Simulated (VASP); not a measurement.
OSZICAR of a VASP run on ZrN (rock salt):

**OSZICAR**
```
       N       E                     dE             d eps       ncg     rms          rms(c)
DAV:   1     0.127937643174E+03    0.12794E+03   -0.95944E+03  2016   0.142E+03
DAV:   2    -0.194258264749E+02   -0.14736E+03   -0.14028E+03  2392   0.370E+02
DAV:   3    -0.256249143689E+02   -0.61991E+01   -0.61089E+01  2772   0.715E+01
DAV:   4    -0.258463661884E+02   -0.22145E+00   -0.22135E+00  2704   0.124E+01
DAV:   5    -0.258510271952E+02   -0.46610E-02   -0.46607E-02  2748   0.157E+00    0.243E+01
DAV:   6    -0.225608530982E+02    0.32902E+01   -0.17540E+01  2328   0.338E+01    0.106E+01
DAV:   7    -0.224505489773E+02    0.11030E+00   -0.10964E+00  2660   0.849E+00    0.709E+00
DAV:   8    -0.224227997233E+02    0.27749E-01   -0.17902E-01  2288   0.384E+00    0.885E-01
DAV:   9    -0.224192009148E+02    0.35988E-02   -0.38575E-02  2560   0.135E+00    0.391E-01
DAV:  10    -0.224189358924E+02    0.26502E-03   -0.36581E-03  2276   0.695E-01    0.218E-01
DAV:  11    -0.224189094486E+02    0.26444E-04   -0.25466E-04  2272   0.201E-01    0.499E-02
DAV:  12    -0.224189050815E+02    0.43671E-05   -0.95202E-06  2676   0.347E-02    0.302E-03
DAV:  13    -0.224189050637E+02    0.17826E-07   -0.37254E-07  1384   0.797E-03
   1 F= -.22418905E+02 E0= -.22418868E+02  d E =-.224189E+02
```

Which electronic solver shows in the log?

It is blocked Davidson (ALGO = Normal, or the opening steps of other solvers). The INCAR had ALGO = Normal.

Can the final energy be trusted as converged?

Self-consistency was reached. It stopped with EDIFF = 1E-6, NELM = 100, NSW = 60 and EDIFFG = -0.01 after 1 ionic step (LDA (Ceperley-Alder, Perdew-Zunger), plane waves, VASP's LDA PAW potentials (set 64)).

The compound is ZrN in the rock salt structure. It was relaxed first. The start is the result of an earlier pass. The electron count is odd and the run is not spin-polarised, which forces a metal.
